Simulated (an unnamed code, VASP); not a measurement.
# Cross-check of SnCl2 (1T-SnCl2, 1 layer) between VASP and the unnamed code, part 2 of 2

Wanted: the spread between two codes on one cell, functional and k mesh. Of the first pair: The structure shown is the start of the unnamed-code relaxation below; VASP solves that cell, so the two are compared at the walk's first step.

VASP 6.6.1 and the unnamed code.

So far: Starting point; the unnamed code: relaxation, PBE.

### 3. VASP: single point, PBE, start cell, pair 1

Level of this step: PBE; plane waves and PAW (Cl, Sn_d) (VASP).

The same cell, functional, mesh and smearing now go to VASP, with its own data sets.

Lines of VASP's logs that name or quote its potential files are left out.

INCAR reads:

```
SYSTEM = SnCl2
PREC = Accurate
ENCUT = 400
EDIFF = 1E-06
NELM = 120
ISMEAR = -1
SIGMA = 0.05
LREAL = .FALSE.
ALGO = Normal
GGA = PE
NBANDS = 20
LORBIT = 11
LWAVE = .FALSE.
LCHARG = .FALSE.
ISIF = 2
LDIPOL = .TRUE.
IDIPOL = 3
DIPOL = 0.5 0.5 0.5
LVHAR = .TRUE.
LASPH = .TRUE.
GGA_COMPAT = .FALSE.
EFERMI = MIDGAP
NELMDL = -8
```

POSCAR reads:

```
SnCl2
1.0
    3.2841530000      0.0000000000      0.0000000000
   -1.6420760000      2.8441600000      0.0000000000
    0.0000000000      0.0000000000     17.8119320000
Cl Sn
2 1
Direct
    0.6666664051      0.3333332161      0.4210660584
    0.3333332904      0.6666667839      0.5789339416
    0.0000000000      0.0000000000      0.5000000000
```

KPOINTS reads:

```
Automatic mesh
0
Gamma
12 12 1
0 0 0
```

PAW data sets: Cl and Sn_d (PBE family, release 64).

Run with:

```console
mpirun -np 1 vasp_std
```

Numbers of over 12 decimals in the logs are rounded to 6 here.

Output:

```text
[banner, memory and clock lines left out]
running    1 mpi-ranks, on    1 nodes
 distrk:  each k-point on    1 cores,    1 groups
 distr:  one band on    1 cores,    1 groups

 POSCAR found type information on POSCAR ClSn
 POSCAR found :  2 types and       3 ions
 LDA part: xc-table for (Slater+PW92), standard interpolation
 POSCAR, INCAR and KPOINTS ok, starting setup
 FFT: planning ... GRIDC
 FFT: planning ... GRID_SOFT
 FFT: planning ... GRID
 WAVECAR not read
 entering main loop
       N       E                     dE             d eps       ncg     rms          rms(c)
DAV:   1     0.247179140414E+03    0.24718E+03   -0.11586E+04   820   0.109E+03
DAV:   2     0.254507269231E+02   -0.22173E+03   -0.21354E+03  1008   0.280E+02
DAV:   3    -0.344078016146E+01   -0.28892E+02   -0.28409E+02   944   0.120E+02
DAV:   4    -0.452248908395E+01   -0.10817E+01   -0.10777E+01  1068   0.251E+01
DAV:   5    -0.455085838372E+01   -0.28369E-01   -0.28352E-01  1008   0.407E+00
DAV:   6    -0.455236124676E+01   -0.15029E-02   -0.15028E-02  1128   0.847E-01
DAV:   7    -0.455242993511E+01   -0.68688E-04   -0.68688E-04  1096   0.150E-01
DAV:   8    -0.455243050415E+01   -0.56904E-06   -0.56903E-06  1064   0.154E-02    0.215E+01
DAV:   9    -0.429326774078E+01    0.25916E+00   -0.42098E-01   952   0.415E+00    0.123E+01
DAV:  10    -0.426845834155E+01    0.24809E-01   -0.35441E-01  1012   0.357E+00    0.123E+00
DAV:  11    -0.426116257567E+01    0.72958E-02   -0.57738E-02   848   0.148E+00    0.399E-01
DAV:  12    -0.426139465416E+01   -0.23208E-03   -0.29648E-03   908   0.500E-01    0.989E-02
DAV:  13    -0.426141023654E+01   -0.15582E-04   -0.20365E-04  1028   0.102E-01    0.360E-02
DAV:  14    -0.426142604919E+01   -0.15813E-04   -0.54945E-05  1028   0.660E-02    0.185E-02
DAV:  15    -0.426143775585E+01   -0.11707E-04   -0.51280E-06  1012   0.172E-02    0.966E-03
DAV:  16    -0.426146058877E+01   -0.22833E-04   -0.37263E-06   764   0.109E-02    0.310E-03
DAV:  17    -0.426148372226E+01   -0.23133E-04   -0.55825E-06   700   0.788E-03    0.331E-03
DAV:  18    -0.426149296234E+01   -0.92401E-05   -0.32303E-06   780   0.666E-03    0.189E-03
DAV:  19    -0.426149797266E+01   -0.50103E-05   -0.16174E-07   792   0.213E-03    0.770E-04
DAV:  20    -0.426150521620E+01   -0.72435E-05   -0.16097E-07   740   0.280E-03    0.103E-03
DAV:  21    -0.426150774099E+01   -0.25248E-05   -0.34564E-08   680   0.963E-04    0.432E-04
DAV:  22    -0.426151033192E+01   -0.25909E-05   -0.74660E-08   624   0.885E-04    0.400E-04
DAV:  23    -0.426151056143E+01   -0.22951E-06   -0.12598E-08   688   0.534E-04
   1 F= -.42615106E+01 E0= -.42614949E+01  d E =-.312773E-04
```

From OUTCAR (step 3):

```text
ion  position               nearest neighbor table
   1  0.667  0.333  0.421-   3 2.36   3 2.36   3 2.36
   2  0.333  0.667  0.579-   3 2.36   3 2.36   3 2.36
   3  0.000  0.000  0.500-   2 2.36   1 2.36   1 2.36   2 2.36   2 2.36   1 2.36

  LATTYP: Found a hexagonal cell.
 ALAT       =     3.2841530000
 C/A-ratio  =     5.4235999358

 Subroutine GETGRP returns: Found 12 space group operations
 (whereof 12 operations were pure point group operations)

The static configuration has the point symmetry D_3d.

 Found     19 irreducible k-points:

   k-points           NKPTS =     19   k-points in BZ     NKDIM =     19   number of bands    NBANDS=     20

   dimension x,y,z NGX =    24 NGY =   24 NGZ =  120
   dimension x,y,z NGXF=    48 NGYF=   48 NGZF=  240

   ENCUT  =  400.0 eV  29.40 Ry    5.42 a.u.   5.36  5.36 29.05*2*pi/ulx,y,z

   NELECT =      28.0000    total number of electrons

 k-points in reciprocal lattice and weights: Automatic mesh
   0.00000000  0.00000000  0.00000000       0.007
   0.08333333  0.00000000  0.00000000       0.042
   0.16666667  0.00000000  0.00000000       0.042
   0.25000000  0.00000000  0.00000000       0.042
   0.33333333  0.00000000  0.00000000       0.042
   0.41666667  0.00000000  0.00000000       0.042
   0.50000000  0.00000000  0.00000000       0.021
   0.08333333  0.08333333  0.00000000       0.042
   0.16666667  0.08333333  0.00000000       0.083
[...]
0.33333333  0.25000000  0.00000000       0.083
   0.33333333  0.33333333  0.00000000       0.014

 dipolmoment           0.000000      0.000000     -0.000000 electrons x Angstroem

 average (electrostatic) potential at core
       1 -97.5587       2 -97.5587       3-107.1929

 E-fermi :   1.5968

 k-point     1 :       0.0000    0.0000    0.0000
  band No.  band energies     occupation
    ...
     10      -4.6086      2.00000
     11      -4.6086      2.00000
     12      -4.1306      2.00000
     13      -4.1306      2.00000
     14       0.4058      2.00000
     15       1.8936      0.00527
     16       3.7963      0.00000
     17       3.8344      0.00000
     18       4.5874      0.00000
     19       4.5874      0.00000
    ...

 k-point     2 :       0.0833    0.0000    0.0000
  band No.  band energies     occupation
    ...
     10      -5.0952      2.00000
     11      -4.7723      2.00000
     12      -4.4862      2.00000
     13      -4.1320      2.00000
     14       0.6980      2.00000
     15       2.3333      0.00000
     16       3.7732      0.00000
     17       3.8987      0.00000
     18       4.3706      0.00000
     19       4.7711      0.00000
    ...

 k-point     3 :       0.1667    0.0000    0.0000
  band No.  band energies     occupation
    ...
     10      -5.4607      2.00000
     11      -5.2727      2.00000
     12      -5.1496      2.00000
     13      -4.1809      2.00000
     14       1.1020      1.99990
     15       2.8720      0.00000
     16       3.6594      0.00000
     17       4.2102      0.00000
     18       4.6197      0.00000
     19       5.1634      0.00000
    ...

  Total       25.2916599     25.2916612     21.2054465      0.0000044      0.0000000      0.0000000
  in kB      243.5563638    243.5563762    204.2065035      0.0000428      0.0000000      0.0000000
  external PRESSURE =     230.4397478 kB  Pullay stress =       0.0000000 kB

  energy-cutoff  :      400.00
  volume of cell :      166.38
      direct lattice vectors                 reciprocal lattice vectors
     3.284153000  0.000000000  0.000000000     0.304492513  0.175798776  0.000000000
    -1.642076000  2.844160000  0.000000000     0.000000000  0.351597660  0.000000000
     0.000000000  0.000000000 17.811932000     0.000000000  0.000000000  0.056142141

 POSITION                                       TOTAL-FORCE (eV/Angst)
 -----------------------------------------------------------------------------------
      1.64208      0.94805      7.50000        -0.000000     -0.000000     -7.558187
     -0.00000      1.89611     10.31193         0.000000      0.000000      7.558187
      0.00000      0.00000      8.90597         0.000000     -0.000000      0.000000
 -----------------------------------------------------------------------------------
    total drift:                                0.000881     -0.000000     -0.000000

  FREE ENERGIE OF THE ION-ELECTRON SYSTEM (eV)
  ---------------------------------------------------
  free  energy   TOTEN  =        -4.2615105614 eV

  energy  without entropy=       -4.2614792841  energy(sigma->0) =       -4.26149492

 vacuum level on the upper side and lower side of the slab         4.369         4.369

 total charge
# of ion       s       p       d       tot
------------------------------------------
    1        1.631   3.613   0.000   5.244
    2        1.631   3.613   0.000   5.244
    3        1.564   1.051  10.256  12.871
--------------------------------------------------
tot          4.826   8.277  10.256  23.359

[... 3 further parts left out ...]
```

### 4. Side by side

Known differences besides the potentials themselves: the cutoff is 420 eV in the unnamed code and 400 eV in VASP. Total energies have different zeros and are not compared.

Forces (eV/Å; atoms numbered as in POSCAR):

```tsv
atom	unnamed code x, y, z	VASP x, y, z
Cl1	0.000, 0.000, -7.521	0.000, 0.000, -7.558
Cl2	0.000, 0.000, 7.521	0.000, 0.000, 7.558
Sn3	0.000, 0.000, 0.000	0.000, 0.000, 0.000
```

The forces differ by 18 meV/Å r.m.s., which is 0.5 % of the r.m.s. force of 3.563 eV/Å (both taken over all components). Where the cell holds vacuum, a pressure given here is an average over it and none of the material.

### 5. The unnamed code: relaxation, PBE

This run makes the geometry at which the two programs are then compared.

The structure compared here is the end of the unnamed-code relaxation.

This is the run of step 2 again, met here at its other cell.

### 6. VASP: single point, PBE, cell relaxed in part, pair 2

The same cell, functional, mesh and smearing now go to VASP, with its own data sets.

INCAR: that of step 3 with these lines changed.

```diff
@@ -2,3 +2,3 @@
 PREC = Accurate
-ENCUT = 400
+ENCUT = 500
 EDIFF = 1E-06
```

POSCAR reads:

```
SnCl2
1.0
    4.2970377404      0.0000000000      0.0000000000
   -2.1485188702      3.7213438442      0.0000000000
    0.0000000000      0.0000000000     17.8119316783
Cl Sn
2 1
Direct
    0.6666666667      0.3333333333      0.4165742613
    0.3333333333      0.6666666667      0.5834262725
    0.0000000000      0.0000000000      0.4999994661
```

KPOINTS is that of step 3.

Run with:

```console
mpirun -np 1 vasp_std
```

Output:

```text
[... set-up lines as in an earlier step ...]
 entering main loop
       N       E                     dE             d eps       ncg     rms          rms(c)
DAV:   1     0.219476186110E+03    0.21948E+03   -0.11510E+04   864   0.109E+03
DAV:   2     0.223835106847E+02   -0.19709E+03   -0.19152E+03  1012   0.240E+02
DAV:   3    -0.989738339634E+01   -0.32281E+02   -0.32067E+02   928   0.106E+02
DAV:   4    -0.110075805713E+02   -0.11102E+01   -0.11079E+01   936   0.255E+01
[...]
DAV:  18    -0.104403352430E+02   -0.37059E-04   -0.84055E-06   692   0.110E-02    0.298E-03
DAV:  19    -0.104403436043E+02   -0.83614E-05   -0.26187E-06   796   0.791E-03    0.124E-03
DAV:  20    -0.104403438771E+02   -0.27279E-06   -0.10593E-06   776   0.410E-03
   1 F= -.10440344E+02 E0= -.10440344E+02  d E =-.956550E-11
```

Hardware: 1 MPI rank of Intel Xeon Platinum 8488C (Sapphire Rapids), shared host.

Parts of OUTCAR (step 6):

```text
  Total       -0.0282112     -0.0282112     -0.0244629      0.0000000      0.0000000      0.0000000
  in kB       -0.1586912     -0.1586912     -0.1376066      0.0000000      0.0000000      0.0000000
  external PRESSURE =      -0.1516630 kB  Pullay stress =       0.0000000 kB

 POSITION                                       TOTAL-FORCE (eV/Angst)
 -----------------------------------------------------------------------------------
      2.14852      1.24045      7.41999        -0.000000     -0.000000     -0.005636
     -0.00000      2.48090     10.39195         0.000000      0.000000      0.005636
      0.00000      0.00000      8.90596         0.000000      0.000000      0.000000
 -----------------------------------------------------------------------------------
    total drift:                                0.000000      0.000000     -0.002812

  FREE ENERGIE OF THE ION-ELECTRON SYSTEM (eV)
  ---------------------------------------------------
  free  energy   TOTEN  =       -10.4403438771 eV

  energy  without entropy=      -10.4403438771  energy(sigma->0) =      -10.44034388

[... 1 part as in an earlier step ...]

[... 2 further parts left out ...]
[key lines of the parts left out:]
E-fermi :  -2.8815
```

### 7. Comparison

What differs besides the data sets and the points named for the pairs above, as far as they apply: the cutoff is 420 eV in the unnamed code and 500 eV in VASP; the unnamed code's pressure holds a Pulay correction, VASP's none. Total energies have different zeros and are not compared.

Compared:

```tsv
quantity	unnamed code	VASP	difference
pressure (GPa)	0.01	-0.02	+0.02
gap on the k mesh (eV)	2.373	2.374	-0.001
```

A gap on the mesh is an upper bound, since the band edges may lie between its points. Where the cell holds vacuum, a pressure given here is an average over it and none of the material.

### 8. Summary of results

- r.m.s. force difference (single point, PBE, start cell, pair 1): 0.50 % of the r.m.s. force
- difference in gap on the k mesh (single point, PBE, cell relaxed in part, pair 2): -0.0013 eV

In words: The r.m.s. force difference is 0.50 % of the r.m.s. force (single point, PBE, start cell, pair 1), within the 3 % picked in this series as the mark of a large difference. How closely two codes agree says nothing of how well the functional describes the real material.

[Lines on the potential files, build, host, timing and source positions are cut from VASP's logs without a mark.]

[Logs are printed without paths, hosts, clocks, repeated set-up lines and the standing remarks that a program may print on its own settings, such as how far it seeks lower states.]

[Hosts, paths, dates, database ids (printed as entryN), source tags and the programs' standing remarks are cut or masked in the printed files.]

[VASP runs that did not converge can be left out without a line of their own.]
